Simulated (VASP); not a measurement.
# NbB2 (P6/mmm) in VASP: notebook

Runs on NbB2. Level: PBE. Tasks: single point.

Everything below comes from runs of VASP 6.6.1. Logs are shortened: lines on timing, memory, paths and dates and some standing lists are left out, and cuts for length are marked.

## (1) The cell of the first run

The structure is hexagonal, space group P6/mmm (No. 191). Conventional cell: a = 3.090 Å, b = 3.090 Å, c = 3.348 Å, α = 90.00°, β = 90.00°, γ = 120.00°. Nb (site symmetry 6/mmm) has 12 B at 2.45 Å and 6 Nb at 3.09 Å within 3.2 Å. B (site symmetry -6m2) has 3 B at 1.78 Å and 6 Nb at 2.45 Å within 2.5 Å.

## (2) Single point, PBE

File INCAR:

```
PREC = Accurate ; ENCUT = 520
EDIFF = 1E-7 ; ISMEAR = -1
SIGMA = 0.1 ; LREAL = F
LASPH = T ; NELM = 80
ALGO = Normal ; ISIF = 2
LWAVE = F ; LCHARG = F
GGA = PE ; NBANDS = 16
```

File KPOINTS:

```
Automatic mesh
0
Gamma
  12 12 9
```

File POSCAR:

```
NbB2
1.0
    3.0900000000      0.0000000000      0.0000000000
   -1.5450000000      2.6760184977      0.0000000000
    0.0000000000      0.0000000000      3.3479476120
Nb B
1 2
Direct
    0.0000000000      0.0000000000      0.0000000000
    0.3333333333      0.6666666667      0.5000000000
    0.6666666667      0.3333333333      0.5000000000
```

Potentials or basis: VASP PAW PBE potentials, release 64 (Nb_sv, B).

The run is started by

```sh
cat potpaw_PBE.64/Nb_sv/POTCAR potpaw_PBE.64/B/POTCAR > POTCAR
mpirun -np 1 vasp_std > vasp.out
```

OUTCAR:

```text
PREC = Accurate
   ENCUT = 520
   EDIFF = 1E-7
   ISMEAR = -1
   LREAL = F
   LASPH = T
   NELM = 80
   ISIF = 2
   GGA = PE

 ion  position               nearest neighbor table
   1  0.000  0.000  0.000-   2 2.45   3 2.45   2 2.45   3 2.45   3 2.45   3 2.45   2 2.45   2 2.45
                             3 2.45   3 2.45   2 2.45   2 2.45
   2  0.333  0.667  0.500-   3 1.78   3 1.78   3 1.78   1 2.45   1 2.45   1 2.45   1 2.45   1 2.45
                             1 2.45
   3  0.667  0.333  0.500-   2 1.78   2 1.78   2 1.78   1 2.45   1 2.45   1 2.45   1 2.45   1 2.45
                             1 2.45

  LATTYP: Found a hexagonal cell.
 ALAT       =     3.0900000000
 C/A-ratio  =     1.0834781916

  Lattice vectors:

 A1 = (   3.0900000000,   0.0000000000,   0.0000000000)
 A2 = (  -1.5450000000,   2.6760184977,   0.0000000000)
 A3 = (   0.0000000000,   0.0000000000,   3.3479476120)

Analysis of symmetry for initial positions (statically):
=====================================================================
 Subroutine PRICEL returns:
 Original cell was already a primitive cell.

 Routine SETGRP: Setting up the symmetry group for a
 hexagonal supercell.

 Subroutine GETGRP returns: Found 24 space group operations
 (whereof 24 operations were pure point group operations)
 out of a pool of 24 trial point group operations.

The static configuration has the point symmetry D_6h.

Analysis of symmetry for dynamics (positions and initial velocities):
=====================================================================
 Subroutine PRICEL returns:
 Original cell was already a primitive cell.

 Routine SETGRP: Setting up the symmetry group for a
 hexagonal supercell.

 Subroutine GETGRP returns: Found 24 space group operations
 (whereof 24 operations were pure point group operations)
 out of a pool of 24 trial point group operations.

The dynamic configuration has the point symmetry D_6h.

 Subroutine INISYM returns: Found 24 space group operations
 (whereof 24 operations are pure point group operations),
 and found     1 'primitive' translations

----------------------------------------------------------------------------------------

                                     Primitive cell

  volume of cell :      27.6838

  direct lattice vectors                    reciprocal lattice vectors
     3.090000000  0.000000000  0.000000000     0.323624595  0.186844747  0.000000000
    -1.545000000  2.676018498  0.000000000     0.000000000  0.373689495  0.000000000
     0.000000000  0.000000000  3.347947612     0.000000000  0.000000000  0.298690456

  length of vectors
     3.090000000  3.090000000  3.347947612     0.373689495  0.373689495  0.298690456

  position of ions in fractional coordinates (direct lattice)
     0.000000000  0.000000000  0.000000000
     0.333333333  0.666666667  0.500000000
     0.666666667  0.333333333  0.500000000

  ion indices of the primitive-cell ions
   primitive index   ion index
                 1           1
                 2           2
                 3           3

----------------------------------------------------------------------------------------

 KPOINTS: Automatic mesh

Automatic generation of k-mesh.
 Grid dimensions read from file:
 generate k-points for:   12   12    9

 Generating k-lattice:

  Cartesian coordinates                     Fractional coordinates (reciprocal lattice)
     0.026968716  0.015570396  0.000000000     0.083333333  0.000000000  0.000000000
     0.000000000  0.031140791  0.000000000     0.000000000  0.083333333  0.000000000
     0.000000000  0.000000000  0.033187828     0.000000000  0.000000000  0.111111111

  Length of vectors
     0.031140791  0.031140791  0.033187828

  Shift w.r.t. Gamma in fractional coordinates (k-lattice)
     0.000000000  0.000000000  0.000000000

 Subroutine IBZKPT returns following result:
 ===========================================

 Found     95 irreducible k-points:

 Following reciprocal coordinates:
            Coordinates               Weight
  0.000000  0.000000  0.000000      1.000000
  0.083333 -0.000000  0.000000      6.000000
  0.166667  0.000000  0.000000      6.000000
  0.250000  0.000000  0.000000      6.000000
  0.333333  0.000000  0.000000      6.000000
  0.416667  0.000000  0.000000      6.000000
[... 16 lines left out ...]
  0.250000  0.000000  0.111111     12.000000
  0.333333  0.000000  0.111111     12.000000
 [... further k-points ...]
   k-points           NKPTS =     95   k-points in BZ     NKDIM =     95   number of bands    NBANDS=     16
   number of dos      NEDOS =    301   number of ions     NIONS =      3
   total plane-waves  NPLWV =  16128
   dimension x,y,z NGX =    24 NGY =   24 NGZ =   28
   dimension x,y,z NGXF=    48 NGYF=   48 NGZF=   56
   ions per type =               1   2
   NGX,Y,Z   is equivalent  to a cutoff of  12.91, 12.91, 13.90 a.u.
   NGXF,Y,Z  is equivalent  to a cutoff of  25.82, 25.82, 27.81 a.u.
 SYSTEM =  unknown system
   PREC   = accura    normal or accurate (medium, high low for compatibility)
   ISTART =      0    job   : 0-new  1-cont  2-samecut
   ICHARG =      2    charge: 1-file 2-atom 10-const
   ISPIN  =      1    spin polarized calculation?
   LNONCOLLINEAR =      F non collinear calculations
   LSORBIT =      F    spin-orbit coupling
   LASPH  =      T    aspherical Exc in radial PAW
   ENCUT  =  520.0 eV  38.22 Ry    6.18 a.u.   5.75  5.75  6.22*2*pi/ulx,y,z
   NELM   =     80;   NELMIN=  2; NELMDL= -5     # of ELM steps
   EDIFF  = 0.1E-06   stopping-criterion for ELM
   LREAL  =      F    real-space projection
   EDIFFG = 0.1E-05   stopping-criterion for IOM
   NSW    =      0    number of steps for IOM
   IBRION =     -1    ionic relax: 0-MD 1-quasi-New 2-CG
   NFREE  =      0    steps in history (QN), initial steepest desc. (CG)
   ISIF   =      2    stress and relaxation
   ISYM   =      2    0-nonsym 1-usesym 2-fastsym
   POTIM  = 0.5000    time-step for ionic-motion
   TEBEG  =    0.0;   TEEND  =   0.0 temperature during run
   PSTRESS=    0.0 pullay stress
   NELECT =      19.0000    total number of electrons
   NUPDOWN=      -1.0000    fix difference up-down
   EMIN   =  10.00;   EMAX   =-10.00  energy-range for DOS
   EFERMI =   0.00;   METHOD = LEGACY
   ISMEAR =    -1;   SIGMA  =   0.10  broadening in eV -4-tet -1-fermi 0-gaus
   EFERMI_NEDOS =   21; number of points for ismear=-14 and -15
   IALGO  =     38    algorithm
   IMIX   =      4    mixing-type and parameters
     AMIX     =   0.40;   BMIX     =  1.00
     AMIX_MAG =   1.60;   BMIX_MAG =  1.00
  volume/ion in A,a.u.               =       9.23        62.27
  Fermi-wavevector in a.u.,A,eV,Ry     =   1.444056  2.728870 28.372187  2.085297
  Thomas-Fermi vector in A             =   2.562394
   LORBIT       =      0    0 simple, 1 ext, 2 COOP (PROOUT), +10 PAW based schemes
   GGA     = PE    functional components
   LHFCALC =     F    Hartree Fock is set to
   AEXX    =    0.0000 exact exchange contribution
   IVDW    =     0    specifies the selected vdW correction
   LEPSILON=     F    determine dielectric tensor
   LRPA    =     F    only Hartree local field effects (RPA)
 non-spin polarized calculation
  energy-cutoff  :      520.00
  volume of cell :       27.68
 maximum number of plane-waves:       758
 NGX is ok and might be reduce to    24
   NGX = 11   NGY = 11   NGZ = 13

 number of electron      19.0000002 magnetization

 Free energy of the ion-electron system (eV)
  ---------------------------------------------------
  ext. energy  EPLUGINS =         0.00000000
  ---------------------------------------------------
  free energy    TOTEN  =       -25.84205204 eV

  energy without entropy =      -25.80876294  energy(sigma->0) =      -25.82540749

 E-fermi :  12.5077     XC(G=0): -13.0766

 val. band max:       12.4943017246   @ k =   0.2500   0.1667   0.0000
 cond. band min:      12.5077557391   @ k =   0.1667   0.0833   0.4444
 fundamental gap:      0.0134540145
 Fermi energy:        12.5077297456

 k-point     1 :       0.0000    0.0000    0.0000
  band No.  band energies     occupation
      1     -43.2745      2.00000
      2     -19.4575      2.00000
      3     -18.9884      2.00000
      4     -18.9884      2.00000
      5      -1.7838      2.00000
      6       8.2386      2.00000
[... 8 lines left out ...]
     15      16.8948      0.00000
     16      17.0385      0.00000

 k-point     2 :       0.0833   -0.0000    0.0000
  band No.  band energies     occupation
      1     -43.2684      2.00000
      2     -19.4487      2.00000
      3     -19.0419      2.00000
      4     -19.0004      2.00000
      5      -1.6412      2.00000
      6       7.9430      2.00000
[... 8 lines left out ...]
     15      17.5797      0.00000
     16      17.8367      0.00000

 k-point     3 :       0.1667    0.0000    0.0000
  band No.  band energies     occupation
      1     -43.2517      2.00000
      2     -19.4246      2.00000
      3     -19.1858      2.00000
      4     -19.0329      2.00000
      5      -1.2281      2.00000
      6       7.0462      2.00000
[... 8 lines left out ...]
     15      18.8724      0.00000
     16      18.9977      0.00000

 k-point     4 :       0.2500    0.0000    0.0000
  band No.  band energies     occupation
      1     -43.2288      2.00000
      2     -19.3916      2.00000
      3     -19.3774      2.00000
      4     -19.0770      2.00000
      5      -0.5817      2.00000
      6       5.9264      2.00000
[... 8 lines left out ...]
     15      18.7261      0.00000
     16      20.8791      0.00000

 k-point     5 :       0.3333    0.0000    0.0000
  band No.  band energies     occupation
      1     -43.2058      2.00000
      2     -19.5638      2.00000
      3     -19.3582      2.00000
      4     -19.1207      2.00000
      5       0.2506      2.00000
      6       4.7441      2.00000
[... 8 lines left out ...]
     15      19.5914      0.00000
     16      21.6469      0.00000

 k-point     6 :       0.4167    0.0000    0.0000
  band No.  band energies     occupation
      1     -43.1889      2.00000
      2     -19.6970      2.00000
      3     -19.3337      2.00000
      4     -19.1525      2.00000
      5       1.2136      2.00000
      6       3.5731      2.00000
[... 8 lines left out ...]
     15      20.4703      0.00000
     16      20.6995      0.00000
[... 267 lines left out ...]
 k-point    21 :       0.0833   -0.0000    0.1111
  band No.  band energies     occupation
      1     -43.2661      2.00000
      2     -19.4884      2.00000
      3     -19.0385      2.00000
      4     -18.9972      2.00000
      5      -1.4543      2.00000
      6       7.5090      2.00000
[... 8 lines left out ...]
     15      17.9151      0.00000
     16      18.3262      0.00000

 k-point    22 :       0.1667    0.0000    0.1111
  band No.  band energies     occupation
      1     -43.2494      2.00000
      2     -19.4634      2.00000
      3     -19.1816      2.00000
      4     -19.0296      2.00000
      5      -1.0584      2.00000
      6       7.0562      2.00000
[... 8 lines left out ...]
     15      18.7351      0.00000
     16      19.6009      0.00000

 k-point    23 :       0.2500    0.0000    0.1111
  band No.  band energies     occupation
      1     -43.2266      2.00000
      2     -19.4298      2.00000
      3     -19.3715      2.00000
      4     -19.0734      2.00000
      5      -0.4405      2.00000
      6       5.8759      2.00000
[... 8 lines left out ...]
     15      19.1930      0.00000
     16      21.0764      0.00000

 k-point    24 :       0.3333    0.0000    0.1111
  band No.  band energies     occupation
      1     -43.2036      2.00000
      2     -19.5584      2.00000
      3     -19.3937      2.00000
      4     -19.1168      2.00000
      5       0.3549      2.00000
      6       4.6567      2.00000
[... 8 lines left out ...]
     15      19.1221      0.00000
     16      22.3199      0.00000

 [... further k-points ...]

------------------------ aborting loop because EDIFF is reached ----------------------------------------

  FORCE on cell =-STRESS in cart. coord.  units (eV):
  Direction    XX          YY          ZZ          XY          YZ          ZX
  --------------------------------------------------------------------------------------
  -------------------------------------------------------------------------------------
  Total        0.4789647      0.4789647     -0.0740202      0.0000000      0.0000000      0.0000000
  in kB       27.7196594     27.7196594     -4.2838512      0.0000000      0.0000000      0.0000000
  external PRESSURE =      17.0518226 kB  Pullay stress =       0.0000000 kB

 VOLUME and BASIS-vectors are now :
 -----------------------------------------------------------------------------
  energy-cutoff  :      520.00
  volume of cell :       27.68
      direct lattice vectors                 reciprocal lattice vectors
     3.090000000  0.000000000  0.000000000     0.323624595  0.186844747  0.000000000
    -1.545000000  2.676018498  0.000000000     0.000000000  0.373689495  0.000000000
     0.000000000  0.000000000  3.347947612     0.000000000  0.000000000  0.298690456

 POSITION                                       TOTAL-FORCE (eV/Angst)
 -----------------------------------------------------------------------------------
      0.00000      0.00000      0.00000         0.000000      0.000000      0.000000
     -0.00000      1.78401      1.67397         0.000000     -0.000000      0.000000
      1.54500      0.89201      1.67397        -0.000000      0.000000      0.000000
 -----------------------------------------------------------------------------------
    total drift:                               -0.000000      0.000000     -0.000000

  FREE ENERGIE OF THE ION-ELECTRON SYSTEM (eV)
  ---------------------------------------------------
  free  energy   TOTEN  =       -25.8420520422 eV

  energy  without entropy=      -25.8087629362  energy(sigma->0) =      -25.82540749
```

Wall time 33 s (1 thread of Intel Xeon 8259CL, shared host); peak memory 0.17 GiB.

What came out:

```yaml
Free_energy: -25.8421 eV
Pressure: 1.7 GPa
Band_gap_on_the_k_mesh: zero (an odd number of electrons rules out a gap without spin polarisation)
```

Caveat: an odd number of electrons without spin polarisation forces a metal; a magnetic or distorted state may lie lower.

## (3) Single point, PBE

This run uses another cell than the first one, of 9.19 Å³/atom.

File INCAR:

```
SYSTEM = NbB2
PREC = Accurate
ENCUT = 520
EDIFF = 1E-6
ISMEAR = -1
SIGMA = 0.1
LREAL = .False.
LASPH = .True.
NELM = 100
ALGO = Normal
ISIF = 2
LWAVE = .False.
LCHARG = .False.
GGA = PE
NBANDS = 16
```

File KPOINTS:

```
regular mesh
0
Gamma
  12 12 9
  0 0 0
```

POSCAR: that of step 2 with these lines changed.

```diff
@@ -4,3 +4,3 @@
    -1.5450000000      2.6760184977      0.0000000000
-    0.0000000000      0.0000000000      3.3479476120
+    0.0000000000      0.0000000000      3.3349453376
 Nb B
```

Potentials or basis: VASP PAW PBE potentials, release 64 (Nb_sv, B).

The run is started by

```sh
cat potpaw_PBE.64/Nb_sv/POTCAR potpaw_PBE.64/B/POTCAR > POTCAR
mpirun -np 1 vasp_std > vasp.out
```

Run time: 30 s. Hardware: 1 thread of Intel Xeon 8259CL, shared host; peak memory 0.17 GiB.

Results (log left out):

```
Free energy            : -25.8417 eV
Pressure               : 2.8 GPa
Band gap on the k mesh : zero (an odd number of electrons rules out a gap without spin polarisation)
```

Stress tensor (GPa, compression positive):
```
3.52 0.00 0.00
0.00 3.52 0.00
0.00 0.00 1.28
```

Levels at points of the mesh, in eV from the Fermi level:
```tsv
k point	band 6	band 7	band 8	band 9	band 10	band 11	band 12	band 13
(0.00, 0.00, 0.00)	-4.28	-4.25	-4.25	-3.24	1.27	1.27	3.06	3.06
(0.50, 0.00, 0.00)	-9.82	-5.27	-4.43	-4.23	0.32	1.70	2.64	3.21
```

Caveat: an odd number of electrons without spin polarisation forces a metal; a magnetic or distorted state may lie lower.
